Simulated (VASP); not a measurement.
# Li3Ag (Pm-3m) in VASP: further runs, part 2 of 2

VASP 6.6.1. The steps go on from the part before.

## (5) Relaxation of cell and atoms, PBE, target pressure 60 GPa, at which the enthalpy is minimised

INCAR

```
  ALGO = Normal
  EDIFF = 1E-7
  EDIFFG = -0.03
  ENCUT = 750
  GGA = PE
  GGA_COMPAT = False
  IBRION = 2
  ISIF = 3
  ISMEAR = 0
  LASPH = True
  LCHARG = False
  LREAL = False
  LWAVE = False
  NELM = 120
  NELMIN = 4
  NSW = 80
  PREC = Accurate
  PSTRESS = 600.0
  SIGMA = 0.1
```

KPOINTS

```
k-points
0
Gamma
  5 5 5
```

POSCAR

```
Li3Ag
1.0
    4.4000000000      0.0000000000      0.0000000000
    0.0000000000      4.4000000000      0.0000000000
    0.0000000000      0.0000000000      4.4000000000
Ag Li
1 3
Direct
    0.0000000000      0.0000000000      0.0000000000
    0.5000000000      0.0000000000      0.0000000000
    0.0000000000      0.0000000000      0.5000000000
    0.0000000000      0.5000000000      0.0000000000
```

Potentials or basis: VASP PAW PBE potentials, release 64 (Ag, Li_sv).

The run is started by

```sh
> cat potpaw_PBE.64/Ag/POTCAR potpaw_PBE.64/Li_sv/POTCAR > POTCAR
> mpirun -np 1 vasp_std > vasp.out
```

OUTCAR:

```text
EDIFF = 1E-7
   EDIFFG = -0.03
   ENCUT = 750
   GGA = PE
   IBRION = 2
   ISIF = 3
   ISMEAR = 0
   LASPH = True
   LREAL = False
   NELM = 120
   NELMIN = 4
   NSW = 80
   PREC = Accurate
   PSTRESS = 600.0

 ion  position               nearest neighbor table
   1  0.000  0.000  0.000-   2 2.20   3 2.20   4 2.20   3 2.20   4 2.20   2 2.20
   2  0.500  0.000  0.000-   1 2.20   1 2.20
   3  0.000  0.000  0.500-   1 2.20   1 2.20
   4  0.000  0.500  0.000-   1 2.20   1 2.20

  LATTYP: Found a simple cubic cell.
 ALAT       =     4.4000000000

  Lattice vectors:

 A1 = (   4.4000000000,   0.0000000000,   0.0000000000)
 A2 = (   0.0000000000,   4.4000000000,   0.0000000000)
 A3 = (   0.0000000000,   0.0000000000,   4.4000000000)

Analysis of symmetry for initial positions (statically):
[... 150 lines left out ...]
 maximum number of plane-waves:      4000
 NGX is ok and might be reduce to    40
   NGX = 19   NGY = 19   NGZ = 19

--------------------------------------- Ionic step        1  -------------------------------------------

 number of electron      19.9999993 magnetization

 Free energy of the ion-electron system (eV)
  ---------------------------------------------------
  ext. energy  EPLUGINS =         0.00000000
  ---------------------------------------------------
  free energy    TOTEN  =        -6.18844937 eV

  energy without entropy =       -6.18198759  energy(sigma->0) =       -6.18521848

 E-fermi :   1.6874     XC(G=0):  -7.5765

 val. band max:        1.6002152693   @ k =   0.2000   0.2000   0.2000
 cond. band min:       1.9394515195   @ k =   0.4000   0.4000   0.2000
 fundamental gap:      0.3392362502
 Fermi energy:         1.6873880252
[... 504 lines left out ...]
--------------------------------------- Ionic step        5  -------------------------------------------

 number of electron      20.0000006 magnetization

 Free energy of the ion-electron system (eV)
  ---------------------------------------------------
  ext. energy  EPLUGINS =         0.00000000
  ---------------------------------------------------
  free energy    TOTEN  =        -0.37577454 eV

  energy without entropy =       -0.37033995  energy(sigma->0) =       -0.37305724

 E-fermi :   4.5604     XC(G=0):  -9.2940

 val. band max:        4.4970228864   @ k =   0.2000   0.2000   0.2000
 cond. band min:       4.9917223880   @ k =   0.4000   0.4000   0.2000
 fundamental gap:      0.4946995016
 Fermi energy:         4.5603689062
[... 203 lines left out ...]
  energy  without entropy=       -0.3703399451  energy(sigma->0) =       -0.37305724

  enthalpy is  TOTEN    =        19.4203355306 eV   P V=       19.7961100689

 reached required accuracy - stopping structural energy minimisation
```

OSZICAR:

```text
N       E                     dE             d eps       ncg     rms          rms(c)
DAV:   1     0.126303307131E+03    0.12630E+03   -0.11242E+04   280   0.181E+03
DAV:   2     0.797923926376E+01   -0.11832E+03   -0.11359E+03   298   0.354E+02
DAV:   3    -0.546182555631E+01   -0.13441E+02   -0.13321E+02   542   0.694E+01
[... 75 lines left out ...]
DAV:   7    -0.375773507673E+00    0.19083E-05   -0.25150E-05   314   0.541E-02    0.961E-03
DAV:   8    -0.375773693361E+00   -0.18569E-06   -0.28492E-06   386   0.160E-02    0.685E-03
DAV:   9    -0.375774992802E+00   -0.12994E-05   -0.12284E-06   530   0.950E-03    0.336E-03
DAV:  10    -0.375774541228E+00    0.45157E-06   -0.13045E-07   200   0.462E-03    0.103E-03
DAV:  11    -0.375774538327E+00    0.29006E-08   -0.34696E-08   140   0.195E-03
   5 F= 0.19420336E+02 E0= 0.19423053E+02  d E =-.629180E+01
```

CONTCAR:

```text
Li3Ag
   1.00000000000000
     3.7530100779989768    0.0000000000000000   -0.0000000000000000
     0.0000000000000000    3.7530100779989768    0.0000000000000000
    -0.0000000000000000    0.0000000000000000    3.7530100779989768
  Ag              Li
     1     3
Direct
     0.0000000000000000    0.0000000000000000    0.0000000000000000
     0.5000000000000000    0.0000000000000000    0.0000000000000000
     0.0000000000000000    0.0000000000000000    0.5000000000000000
     0.0000000000000000    0.5000000000000000    0.0000000000000000

  0.00000000E+00  0.00000000E+00  0.00000000E+00
  0.00000000E+00  0.00000000E+00  0.00000000E+00
  0.00000000E+00  0.00000000E+00  0.00000000E+00
  0.00000000E+00  0.00000000E+00  0.00000000E+00
```

Run time: 98 s. Hardware: 1 thread of Intel Xeon 8481C, shared host; peak memory 0.26 GiB.

What came out:

* Free energy: -0.3758 eV
* Relaxed volume: 13.22 Å³/atom
* Relaxed cell: a = 3.753 Å, b = 3.753 Å, c = 3.753 Å, α = 90.00°, β = 90.00°, γ = 90.00°
* Space group after relaxing (to 0.1 Å): Pm-3m (No. 221)
* Energy change on relaxing (the run minimises the enthalpy): +1453.2 meV/atom
* Ionic steps: 5
* Pressure after relaxing: 60.0 GPa
* Band gap on the k mesh: zero (bands 10 and 11 overlap by 1.39 eV)

Step by step:
```
step  energy change (eV)  largest force (eV/Å)  pressure (GPa)  volume (Å³)
   1              0.0000                0.0000           11.50        85.18
   2             30.1606                0.0000          355.16        27.86
   3              4.3528                0.0000           47.07        57.25
   4              5.3024                0.0000           55.43        54.28
   5              5.8127                0.0000           60.04        52.86
```

Final structure:
```xyz
4
Lattice="3.7530 0.0000 0.0000 0.0000 3.7530 0.0000 0.0000 0.0000 3.7530" Properties=species:S:1:pos:R:3 pbc="T T T"
Ag    0.0000    0.0000    0.0000
Li    1.8765    0.0000    0.0000
Li    0.0000    0.0000    1.8765
Li    0.0000    1.8765    0.0000
```

Caveat: the cell is relaxed towards a set pressure, so the run minimises the enthalpy, not the energy; the volume moved by over 15 % at a fixed basis, so the end points are rough; atoms lie so close that the PAW spheres overlap strongly, which falsifies energies and pressures.

## (6) Summary

| task | cell | k mesh | gap on the mesh (eV) | pressure (GPa) |
| --- | --- | --- | --- | --- |
| relaxation of cell and atoms | relaxed to 20 GPa from a = 4.400 Å, 4 atoms, atomic positions A | 5 × 5 × 5 | none | 20.0 |
| single point | a = 5.100 Å, 4 atoms, atomic positions A | 5 × 5 × 5 | none | 0.0 |
| single point | a = 4.080 Å, 4 atoms, atomic positions B | 6 × 6 × 6 | none | -0.1 |
| relaxation of cell and atoms | relaxed to 60 GPa from a = 4.400 Å, 4 atoms, atomic positions A | 5 × 5 × 5 | none | 60.0 |

Alike in all rows: level PBE; potentials or basis VASP PAW PBE potentials, release 64 (Ag, Li_sv); no spin polarisation; cutoff (eV) 750; smearing gaussian 0.1 eV.

Caveats: the cell is relaxed towards a set pressure, so the run minimises the enthalpy, not the energy (at least some runs); the volume moved by over 15 % at a fixed basis, so the end points are rough (at least some runs); atoms lie so close that the PAW spheres overlap strongly, which falsifies energies and pressures (at least some runs).

Absolute energies hang on the potentials; compare differences alone.

The gap in the log of VASP goes by the Fermi energy; the results here count the filled bands.